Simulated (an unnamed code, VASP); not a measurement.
**Cross-check of W2CO2 (W2CO2 MXene monolayer) between VASP and the unnamed code**

Aim: how closely do two programs agree when they are given the same cell, functional and k mesh? Of the first pair: The structure shown is the start of the unnamed-code relaxation below; VASP solves that cell, so the two are compared at the walk's first step.

Method: plane waves, with VASP 6.6.1 beside it; PBE with D3(BJ), in the unnamed code.

### 1. The structure

The cell holds 5 atoms: 2 O, 2 W and 1 C. Its edges and angles: a = 3.125 Å, b = 3.125 Å, c = 33.169 Å, α = 90.0°, β = 90.0°, γ = 120.0°. Vacuum lies along c. The height across the vacuum is the one that the program set for its solve, not the one typed.

### 2. The unnamed code: relaxation, PBE with D3(BJ)

The unnamed code runs on its default PAW (the set named soft_2) files.

The two programs are compared at the cell with which this relaxation starts, whose forces are those of its first step.

The input, input.yaml:

```yaml
crystal:
  lattice:
    - [3.125408, 0.0, 0.0]
    - [-1.562704, 2.7066827252, 0.0]
    - [0.0, 0.0, 22.6843915819]
  atoms:
    - { symbol: O, position: [0.3333333333, 0.6666666667, 0.3967485735] }
    - { symbol: W, position: [0.6666666667, 0.3333333333, 0.4456365085] }
    - { symbol: C, position: [0.0, 0.0, 0.5] }
    - { symbol: W, position: [0.3333333333, 0.6666666667, 0.5543634915] }
    - { symbol: O, position: [0.6666666667, 0.3333333333, 0.6032514265] }
  periodic: [true, true, false]
kpoints:
  mp_grid: { grid: [12, 12, 1] }
hamiltonian:
  xc: pbe
  dispersion: d3bj
scf:
  occupations: { method: fermi_dirac, width: 0.05 }
  convergence: { dr2_threshold: 1.0e-09 }
relax:
  f_tol: 0.004
  max_steps: 90
  cell: {}
output:
  write_potential: true
  write_density: true
  volumetric_format: npy
```

Started as:

```
$ dft run input.yaml --threads 4 --pin off --max-ram 6144MiB --backend cpu --events-out ev --progress --plain --runs-dir out
```

Numbers of over 12 decimals in the logs are rounded to 6 here.

The program printed:

```text
Warning: crystal.periodic: the lattice vector that does not repeat stood 0.000° off the slab's normal, 22.684 Å along it as the deck builds it. The run solves the slab on a vector along the normal, 33.169 Å long, with every atom where it was (on the deck's vector they left 18.00 Å outside them, and the widest stretch free of ions among them is 1.23 Å). A fractional position that the run reports is one of the run's ce [...]
Warning: relax.cell: scf.convergence.dr2_threshold = 1e-9 eV is looser than the 2.31877222816e-10 eV advised for a relaxation that steers and ends on the stress (1e-10 eV for each atom of the cell: 5, times the square of relax.cell.stress_2d_tol = 0.05 N/m over 14.7 Å (the atoms' height at the walk's start and 5 Å past either face), 3.405e-2 GPa, over a crystal's default 0.05). What an SCF threshold leaves in a stress goes as its square root, and in the free energy as the threshold itself, and one threshold admits the most on a small cell: [figures from the program's tests cut] Set scf.convergence.dr2_threshold to 2.31877222816e-10 eV or tighter. [rest of the remark cut]
crystal.periodic: the lattice vector that does not repeat stood 0.000° off the slab's normal, 22.684 Å along it as the deck builds it. The run solves the slab on a vector along the normal, 33.169 Å long, with every atom where it was (on the deck's vector they left 18.00 Å outside them, and the widest stretch free of ions among them is 1.23 Å). A fractional position that the run reports is one of the run's cell, which [...]
Engine: dft, aarch64-unknown-linux-gnu
Pseudopotentials: kind: paw
Pseudopotential: O, paw, valence charge 6, recommended cutoff 420 eV (normal), O.paw
Pseudopotential: W, paw, valence charge 14, recommended cutoff 420 eV (normal), W.paw
Pseudopotential: C, paw, valence charge 4, recommended cutoff 420 eV (normal), C.paw
Functional definition: PBE
  parameter kappa = 0.804
  parameter beta = 0.066725
  exchange = pbe_x(kappa = kappa, mu = beta*pi^2/3)
  correlation = pbe_c(beta = beta)
Crystal: 5 atoms, lattice volume = 280.591 Å³
[...]
iter 1 solved again at ethr=3.91e-7 eV; its pass at ethr=3.10e-3 eV (dr2=1.72e-4 eV) is discarded
SCF iter   1: F=—  HF=-22155.959788 eV  |F-HF|=—  |Δ(HF+E_count)|=         —  Δρ=6.67e-5  dr2=1.91e-6  ethr=3.91e-7  ⟨swp⟩=7.1  Hψ=6999  notcnv=0
preconditioner: auto → LDOS  [insulator: Δε(μ)=0.253 eV  Ē_g=9.393 eV  σ=0.050 eV  W_gap=0.64  n_scr=20 (ndim 8)  ℏωp=11.8 eV  f_vac=0.781  D(μ)=1.30/eV (n_scr^D=8)  ε∞_Penn≈2.6  β→1.0]
SCF iter   2: F=—  HF=-22155.959807 eV  |F-HF|=—  |Δ(HF+E_count)|=   1.93e-5  Δρ=3.49e-5  dr2=2.59e-6  ethr=4.35e-9  ⟨swp⟩=5.1  Hψ=1668  notcnv=0
SCF iter   3: F=—  HF=-22155.959807 eV  |F-HF|=—  |Δ(HF+E_count)|=   5.02e-7  Δρ=1.07e-5  dr2=2.71e-7  ethr=4.35e-9  ⟨swp⟩=3.2  Hψ=932  notcnv=0
SCF iter   4: F=—  HF=-22155.959807 eV  |F-HF|=—  |Δ(HF+E_count)|=   4.07e-8  Δρ=2.11e-6  dr2=8.56e-9  ethr=6.15e-10  ⟨swp⟩=3.6  Hψ=1009  notcnv=0
SCF iter   5: F=-22155.959807 eV  HF=-22155.959807 eV  |F-HF|=2.73e-10  |Δ(HF+E_count)|=   2.84e-9  Δρ=3.78e-7  dr2=3.21e-10  ethr=2.27e-12  ⟨swp⟩=17.9  Hψ=6441  notcnv=0
SCF 7 converged in 5 iterations: F = -22155.959807 eV  dr2 = 3.21e-10
relax step   7: F+E_penalty+E_count = -22155.95980686 eV  Δ(F+E_penalty+E_count) = +3.484e-3 eV  max|allowed force component| = 1.619e-3 eV/Å  Δτ_max = 0.0000 Å  P = -0.082 N/m  Ω = 275.474 Å³  fix = [c, alpha, beta]  reactions: c -0.000 N/m  stress off target by 8.23e-2 N/m on what of the cell is left free  SCF on the basis re-selected at this cell (its energy is not comparable with the rows above)  (5 SCF iters)
[...]
relax step   8: F+E_penalty+E_count = -22155.95989073 eV  Δ(F+E_penalty+E_count) = -8.387e-5 eV  max|allowed force component| = 9.685e-5 eV/Å  Δτ_max = 0.0003 Å  P = -0.001 N/m  Ω = 275.372 Å³  energy of the carried Pulay correction = +7.637e-5 eV  fix = [c, alpha, beta]  reactions: c -0.000 N/m  (5 SCF iters, accepted)
[...]
relax step   9: F+E_penalty+E_count = -22155.95981188 eV  Δ(F+E_penalty+E_count) = +7.885e-5 eV  max|allowed force component| = 9.610e-5 eV/Å  Δτ_max = 0.0000 Å  P = -0.001 N/m  Ω = 275.372 Å³  fix = [c, alpha, beta]  reactions: c -0.000 N/m  stress off target by 1.42e-3 N/m on what of the cell is left free  SCF on the basis re-selected at this cell (its energy is not comparable with the rows above)  (4 SCF iters)
basis re-selected at this cell: Δ(F+E_penalty+E_count) = +7.885e-5 eV, ΔP = -0.001 N/m vs the last step (what re-selecting the basis moved, of the pressure what is left beyond the Pulay correction that the steps carried, after the strain that the cell walked since its last selection, with what the two solves' SCF thresholds leave and, on support functions, any second-order correction that the steps lacked; it is no m [...]
SCF converged after 4 iterations
Free energy (F): -22155.959812 eV
Harris-Foulkes:  -22155.959812 eV  (|F-HF|=3.78e-10)
Internal energy: -22155.948830 eV  (E = F + TS)
E sigma→0 (E₀):  -22155.954321 eV
Entropy (-TS):   -0.010982 eV (-2.196 meV/atom)
Fermi energy:    -5.796362 eV
--- Per-component energies (eV) ---
  E_band       = -1255.175121
  E_kinetic    = 1343.525481
  E_local      = -139608.293126  (includes V_loc(G=0)·N_el)
  E_nonlocal   = 121.917936
  E_hartree    = 68970.503354
  E_xc         = -730.509075
  E_vxc        = -726.715343  (∫ρ·V_xc dr)
  E_paw        = -17539.071249  (= ΣΔE_a)
  E_vpaw       = -326.623396  (= ΣTr[D̂ρ^β])
  E_aug_tail   = 0.004703  (compensation charges beyond the density's cutoff)
  E_ewald      = 65287.142326
  E_disp       = -1.169180  (pairwise vdW)
  E_smearing   = -0.010982  (= −TS)
  E_closure    = -0.000000  (closes the sum)
  Σ components = -22155.959812   (vs F -22155.959812, Δ=0.00e0)
--- Forces (eV/Å), atoms counted from 1 ---
  atom   1  O      0.00000000     0.00000000     0.00002774
  atom   2  W     -0.00000000    -0.00000000     0.00009610
  atom   3  C      0.00000000     0.00000000     0.00000000
  atom   4  W      0.00000000     0.00000000    -0.00009610
  atom   5  O     -0.00000000    -0.00000000    -0.00002774
  max |Σ_I F_I| component: 1.85e-17 eV/Å
--- 2D stress c σ (N/m, compression-positive) ---
       -0.001422       0.000000      -0.000000
        0.000000      -0.001422       0.000000
       -0.000000       0.000000      -0.000000
  P = ½ c Tr σ = -0.0014 N/m
--- Band table (eV; the first three rows and the last of 19) ---
  k-point 0: bands = ["-81.5547", "-81.4952", "-46.1585", "-45.6480", "-45.6480", "-45.5625", "-45.5464", "-45.5464", "-25.7002", "-25.4386", "-19.7779", "-14.7448", "-13.4098", "-13.4098", "-11.4325", "-11.4325", "-11.0104", "-8.8271", "-8.7121", "-8.7121", "-8.4497", "-8.4497", "-6.6834", "-5.1779", "-5.1779", "-4.4085", "-3.7710"]
  k-point 1: bands = ["-81.5521", "-81.4943", "-46.1486", "-45.7018", "-45.6604", "-45.5759", "-45.5490", "-45.5450", "-25.6366", "-25.4054", "-19.7881", "-14.6174", "-13.4164", "-13.3132", "-11.6669", "-11.3836", "-10.8620", "-9.6228", "-9.3628", "-8.7024", "-8.0673", "-7.7884", "-6.5812", "-5.0798", "-5.0626", "-4.2571", "-3.8728"]
  k-point 2: bands = ["-81.5447", "-81.4922", "-46.1237", "-45.8145", "-45.6922", "-45.6505", "-45.5579", "-45.5330", "-25.4762", "-25.3207", "-19.7811", "-14.2804", "-13.4020", "-13.0664", "-12.0907", "-11.2963", "-10.7643", "-10.5284", "-9.9266", "-8.8103", "-8.1280", "-7.1492", "-6.1494", "-4.9120", "-4.6739", "-3.9343", "-3.7842"]
  k-point 18: bands = ["-81.4956", "-81.4956", "-46.0696", "-46.0696", "-46.0583", "-45.7986", "-45.6324", "-45.6324", "-24.9769", "-24.9769", "-18.9917", "-13.7137", "-13.7137", "-12.5040", "-12.3701", "-11.5979", "-10.8914", "-10.8914", "-10.4631", "-10.4631", "-6.5584", "-6.4596", "-6.4596", "-4.0027", "-4.0027", "-3.3122", "-1.3666"]
  the weakly bound empty levels are not read free of the cell's end (no_gap_told)
--- Relaxed structure (7 steps of the walk, 7 accepted, 2 SCFs on fresh bases) ---
  F+E_penalty+E_count = -22155.95981188 eV   max|allowed force component| = 9.610e-5 eV/Å   (the final SCF, on the basis selected at the relaxed cell)
  cell:  # Å, volume = 275.3722 Å³
    - [3.096207, 0.0, 0]
    - [-1.548103, 2.681394, 0]
    - [0, 0, 33.168783]
  atoms:
    - { symbol: O, position: [0.333333, 0.666667, 0.274286] }
    - { symbol: W, position: [0.666667, 0.333333, 0.308632] }
    - { symbol: C, position: [0, 0, 0.341954] }
    - { symbol: W, position: [0.333333, 0.666667, 0.375276] }
    - { symbol: O, position: [0.666667, 0.333333, 0.409621] }
```

The job ended after 28 s (4 threads of Arm Neoverse V1, shared host).

### 3. VASP: single point, PBE with D3(BJ), start cell, pair 1

The same cell, functional, mesh and smearing now go to VASP, with its own data sets.

Lines of VASP's logs that name or quote its potential files are left out.

The input, INCAR:

```
SYSTEM = W2CO2
PREC = Accurate
ENCUT = 520
EDIFF = 1E-06
NELM = 120
ISMEAR = -1
SIGMA = 0.05
LREAL = .FALSE.
ALGO = Normal
GGA = PE
IVDW = 12
NBANDS = 20
LASPH = .TRUE.
LORBIT = 11
LWAVE = .FALSE.
LCHARG = .FALSE.
ISIF = 2
LDIPOL = .TRUE.
IDIPOL = 3
DIPOL = 0.5 0.5 0.342
LVHAR = .TRUE.
GGA_COMPAT = .FALSE.
NELMDL = -8
KPAR = 2
```

The input, POSCAR:

```
W2CO2
1.0
    3.1254080000      0.0000000000      0.0000000000
   -1.5627040000      2.7066830000      0.0000000000
    0.0000000000      0.0000000000     33.1687830000
O W C
2 2 1
Direct
    0.3333332718      0.6666665435      0.2713394700
    0.6666667282      0.3333334565      0.4125684081
    0.6666667282      0.3333334565      0.3047743114
    0.3333332718      0.6666665435      0.3791335666
    0.0000000000      0.0000000000      0.3419539390
```

The input, KPOINTS:

```
Automatic mesh
0
Gamma
12 12 1
0 0 0
```

Potentials, in the order of the species: O, W and C (PBE family, release 64).

Started as:

```
$ mpirun -np 2 vasp_std
```

The program printed:

```text
[banner, memory and clock lines left out]
running    2 mpi-ranks, on    1 nodes
 distrk:  each k-point on    1 cores,    2 groups
 distr:  one band on    1 cores,    1 groups

 POSCAR found type information on POSCAR O W C
 POSCAR found :  3 types and       5 ions
 LDA part: xc-table for (Slater+PW92), standard interpolation
 POSCAR, INCAR and KPOINTS ok, starting setup
 FFT: planning ... GRIDC
 FFT: planning ... GRID_SOFT
 FFT: planning ... GRID
 WAVECAR not read
 entering main loop
       N       E                     dE             d eps       ncg     rms          rms(c)
DAV:   1     0.238867697036E+03    0.23887E+03   -0.10336E+04   784   0.105E+03
DAV:   2    -0.198135239248E+02   -0.25868E+03   -0.25000E+03  1180   0.246E+02
DAV:   3    -0.569386292911E+02   -0.37125E+02   -0.36539E+02   908   0.109E+02
DAV:   4    -0.583510848806E+02   -0.14125E+01   -0.13899E+01  1188   0.226E+01
DAV:   5    -0.583767476250E+02   -0.25663E-01   -0.25483E-01  1048   0.252E+00
DAV:   6    -0.583774187733E+02   -0.67115E-03   -0.67035E-03  1108   0.391E-01
DAV:   7    -0.583774480019E+02   -0.29229E-04   -0.29218E-04  1044   0.698E-02
DAV:   8    -0.583774494948E+02   -0.14930E-05   -0.14927E-05  1072   0.152E-02    0.441E+01
DAV:   9    -0.496062829352E+02    0.87712E+01   -0.54860E+01   964   0.443E+01    0.147E+01
DAV:  10    -0.493018334418E+02    0.30445E+00   -0.80582E+00   900   0.217E+01    0.111E+01
DAV:  11    -0.489436104132E+02    0.35822E+00   -0.17650E+00  1160   0.116E+01    0.681E-01
DAV:  12    -0.489410465771E+02    0.25638E-02   -0.16501E-01   868   0.329E+00    0.634E-01
DAV:  13    -0.489416272875E+02   -0.58071E-03   -0.19570E-02  1016   0.872E-01    0.252E-01
DAV:  14    -0.489416029598E+02    0.24328E-04   -0.36866E-03   928   0.364E-01    0.233E-01
[...]
DAV:  18    -0.489414965456E+02   -0.25185E-04   -0.66270E-06   932   0.162E-02    0.881E-03
DAV:  19    -0.489415256780E+02   -0.29132E-04   -0.38270E-06   812   0.111E-02    0.176E-03
DAV:  20    -0.489415585229E+02   -0.32845E-04   -0.28589E-06   696   0.716E-03    0.328E-03
DAV:  21    -0.489415659395E+02   -0.74166E-05   -0.30528E-07   588   0.233E-03    0.967E-04
DAV:  22    -0.489415708846E+02   -0.49451E-05   -0.10578E-07   500   0.184E-03    0.152E-03
DAV:  23    -0.489415732644E+02   -0.23798E-05   -0.44640E-08   436   0.140E-03    0.933E-04
DAV:  24    -0.489415746271E+02   -0.13626E-05   -0.38799E-08   408   0.136E-03    0.321E-04
DAV:  25    -0.489415752259E+02   -0.59883E-06   -0.40391E-08   464   0.109E-03
   1 F= -.50058123E+02 E0= -.50042553E+02  d E =-.311396E-01
```

From OUTCAR (step 3):

```text
ion  position               nearest neighbor table
   1  0.333  0.667  0.271-   3 2.12   3 2.12   3 2.12
   2  0.667  0.333  0.413-   4 2.12   4 2.12   4 2.12
   3  0.667  0.333  0.305-   1 2.12   1 2.12   1 2.12   5 2.19   5 2.19   5 2.19   4 3.06   4 3.06
                             4 3.06
   4  0.333  0.667  0.379-   2 2.12   2 2.12   2 2.12   5 2.19   5 2.19   5 2.19   3 3.06   3 3.06
                             3 3.06
   5  0.000  0.000  0.342-   4 2.19   3 2.19   3 2.19   4 2.19   3 2.19   4 2.19

  LATTYP: Found a hexagonal cell.
 ALAT       =     3.1254080000
 C/A-ratio  =    10.6126249757

 Subroutine GETGRP returns: Found 12 space group operations
 (whereof  6 operations were pure point group operations)

The static configuration has the point symmetry C_3v.
 The point group associated with its full space group is D_3d.

 Found     19 irreducible k-points:

   k-points           NKPTS =     19   k-points in BZ     NKDIM =     19   number of bands    NBANDS=     20

   dimension x,y,z NGX =    24 NGY =   24 NGZ =  250
   dimension x,y,z NGXF=    48 NGYF=   48 NGZF=  500

   ENCUT  =  520.0 eV  38.22 Ry    6.18 a.u.   5.81  5.81 61.67*2*pi/ulx,y,z

   NELECT =      28.0000    total number of electrons

 k-points in reciprocal lattice and weights: Automatic mesh
   0.00000000  0.00000000  0.00000000       0.007
   0.08333333  0.00000000  0.00000000       0.042
   0.16666667  0.00000000  0.00000000       0.042
   0.25000000  0.00000000  0.00000000       0.042
   0.33333333  0.00000000  0.00000000       0.042
   0.41666667 -0.00000000  0.00000000       0.042
   0.50000000  0.00000000  0.00000000       0.021
   0.08333333  0.08333333  0.00000000       0.042
   0.16666667  0.08333333  0.00000000       0.083
[...]
0.33333333  0.25000000  0.00000000       0.083
   0.33333333  0.33333333  0.00000000       0.014

 dipolmoment           0.000000      0.000000     -0.000000 electrons x Angstroem

 average (electrostatic) potential at core
       1 -79.7404       2 -79.7404       3 -50.7166       4 -50.7166       5 -58.8358

 E-fermi :  -2.9862

 k-point     1 :       0.0000    0.0000    0.0000
  band No.  band energies     occupation
    ...
     13      -5.0567      2.00000
     14      -5.0567      2.00000
     15      -3.8877      2.00000
     16      -2.9968      1.10534
     17      -2.9968      1.10533
     18      -1.8028      0.00000
     19      -1.1968      0.00000
     20      -1.1968      0.00000

 k-point     2 :       0.0833    0.0000    0.0000
  band No.  band energies     occupation
    ...
     11      -6.2221      2.00000
     12      -5.9746      2.00000
     13      -4.8341      2.00000
     14      -4.5213      2.00000
     15      -3.7292      2.00000
     16      -2.8915      0.26165
     17      -2.8893      0.25187
     18      -1.8030      0.00000
     19      -1.2454      0.00000
     20      -1.1400      0.00000

 k-point     3 :       0.1667    0.0000    0.0000
  band No.  band energies     occupation
    ...
     11      -6.8185      2.00000
     12      -6.0344      2.00000
     13      -5.0012      2.00000
     14      -3.9657      2.00000
     15      -3.2391      1.98737
     16      -2.7037      0.00701
     17      -2.4883      0.00009
     18      -1.6071      0.00000
     19      -1.2562      0.00000
     20      -1.0198      0.00000

 Edisp (eV)   -1.11655

  Total      -5.97096    -5.97096    -7.03800     0.00000     0.00000     0.00000
  in kB     -34.09426   -34.09427   -40.18708     0.00000     0.00000     0.00000
  external pressure =      -36.13 kB  Pullay stress =        0.00 kB

  energy-cutoff  :      520.00
  volume of cell :      280.59
      direct lattice vectors                 reciprocal lattice vectors
     3.125408000  0.000000000  0.000000000     0.319958226  0.184727949  0.000000000
    -1.562704000  2.706683000  0.000000000     0.000000000  0.369455899  0.000000000
     0.000000000  0.000000000 33.168783000     0.000000000  0.000000000  0.030148830

 POSITION                                       TOTAL-FORCE (eV/Angst)
 -----------------------------------------------------------------------------------
      0.00000      1.80445      9.00000        -0.000000     -0.000000      0.153797
      1.56270      0.90223     13.68439         0.000000     -0.000000     -0.153797
      1.56270      0.90223     10.10899         0.000000      0.000000      2.532471
      0.00000      1.80445     12.57540         0.000000     -0.000000     -2.532471
      0.00000      0.00000     11.34220         0.000000     -0.000000     -0.000000
 -----------------------------------------------------------------------------------
    total drift:                                0.000000      0.000000     -0.000032

  FREE ENERGIE OF THE ION-ELECTRON SYSTEM (eV)
  ---------------------------------------------------
  free  energy   TOTEN  =       -50.0581226727 eV

  energy  without entropy=      -50.0269831016  energy(sigma->0) =      -50.04255289

 vacuum level on the upper side and lower side of the slab         2.540         2.540

 total charge
# of ion       s       p       d       tot
------------------------------------------
    1        1.570   3.401   0.000   4.972
    2        1.570   3.401   0.000   4.972
    3        0.530   0.718   4.068   5.316
    4        0.530   0.718   4.068   5.316
    5        0.859   1.585   0.000   2.444
--------------------------------------------------
tot          5.061   9.823   8.136  23.020

[... 3 further parts left out ...]
```

This run has no spin polarisation, so a moment on W, if there is one, isn't seen. The data set W keeps the semicore shell frozen, which is cheaper and a little less accurate.

[end of part 1 of 2]

[Lines on the potential files, build, host, timing and source positions are cut from VASP's logs without a mark.]

[Logs are printed without paths, hosts, clocks, repeated set-up lines and the standing remarks that a program may print on its own settings, such as how far it seeks lower states.]

[Hosts, paths, dates, database ids (printed as entryN), source tags and the programs' standing remarks are cut or masked in the printed files.]

[VASP runs that did not converge can be left out without a line of their own.]
